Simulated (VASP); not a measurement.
Computed with PBE GGA, VASP's PBE PAW potentials (set 64) (plane waves; VASP 6.6.1).

The input files of a VASP run:

INCAR:
```
ALGO=Normal
EDIFF=1E-7
ENCUT=520
GGA=PE
ISIF=2
ISMEAR=1
LASPH=T
LCHARG=F
LMAXMIX=4
LREAL=F
LWAVE=F
NELM=100
PREC=Accurate
SIGMA=0.1
SYSTEM=Mg2Sn
```

KPOINTS:
```
Automatic mesh
0
Gamma
9 9 9
0 0 0
```

**POSCAR**
```
Mg2Sn
4.81340
  0.0000000000   0.7071067157   0.7071067157
  0.7071067157   0.0000000000   0.7071067157
  0.7071067157   0.7071067157   0.0000000000
Mg Sn
2 1
Cart
  0.3535533579   0.3535533579   0.3535533579
  1.0606600736   1.0606600736   1.0606600736
  0.0000000000   0.0000000000   0.0000000000
```

POTCAR, in this order: Mg Sn_d (PBE.64 set). Program: vasp_std.

The resulting files:

### OSZICAR
```
       N       E                     dE             d eps       ncg     rms          rms(c)
DAV:   1     0.894579393811E+02    0.89458E+02   -0.84293E+03   910   0.140E+03
DAV:   2    -0.641994772177E+00   -0.90100E+02   -0.88275E+02   910   0.314E+02
DAV:   3    -0.754510602262E+01   -0.69031E+01   -0.67593E+01  1175   0.842E+01
DAV:   4    -0.772030463724E+01   -0.17520E+00   -0.17516E+00  1064   0.147E+01
DAV:   5    -0.772784614148E+01   -0.75415E-02   -0.75413E-02  1319   0.279E+00    0.319E+00
DAV:   6    -0.749188678614E+01    0.23596E+00   -0.27227E-01  1080   0.231E+00    0.179E+00
DAV:   7    -0.743033873586E+01    0.61548E-01   -0.21869E-01  1085   0.312E+00    0.470E-01
DAV:   8    -0.743166834606E+01   -0.13296E-02   -0.16334E-02  1080   0.171E+00    0.167E-01
DAV:   9    -0.743188644235E+01   -0.21810E-03   -0.16871E-03  1140   0.521E-01    0.397E-02
DAV:  10    -0.743186190889E+01    0.24533E-04   -0.15474E-04  1034   0.823E-02    0.165E-02
DAV:  11    -0.743187501497E+01   -0.13106E-04   -0.58750E-05  1013   0.736E-02    0.117E-02
DAV:  12    -0.743187536795E+01   -0.35299E-06   -0.22960E-06  1133   0.180E-02    0.866E-03
DAV:  13    -0.743187541035E+01   -0.42394E-07   -0.11511E-06  1080   0.125E-02    0.293E-04
DAV:  14    -0.743187546302E+01   -0.52674E-07   -0.62922E-08   691   0.291E-03
   1 F= -.74318755E+01 E0= -.74318980E+01  d E =0.675535E-04
```

File OUTCAR:
```
------------------------ aborting loop because EDIFF is reached ----------------------------------------
  FORCE on cell =-STRESS in cart. coord.  units (eV):
  Direction    XX          YY          ZZ          XY          YZ          ZX
  --------------------------------------------------------------------------------------
  Total        0.0122644      0.0122644      0.0122644     -0.0000000      0.0000000      0.0000000
  in kB        0.2491808      0.2491808      0.2491808     -0.0000000      0.0000000      0.0000000
  external PRESSURE =       0.2491808 kB  Pullay stress =       0.0000000 kB
  volume of cell :       78.86
      direct lattice vectors                 reciprocal lattice vectors
     0.000000000  3.403587465  3.403587465    -0.146903820  0.146903820  0.146903820
     3.403587465  0.000000000  3.403587465     0.146903820 -0.146903820  0.146903820
     3.403587465  3.403587465  0.000000000     0.146903820  0.146903820 -0.146903820
  FREE ENERGIE OF THE ION-ELECTRON SYSTEM (eV)
  ---------------------------------------------------
  free  energy   TOTEN  =        -7.4318754630 eV

  energy  without entropy=       -7.4319430165  energy(sigma->0) =       -7.43189798
```
(Selected blocks of OUTCAR.)

The compound is Mg2Sn in the antifluorite structure. It was relaxed first.
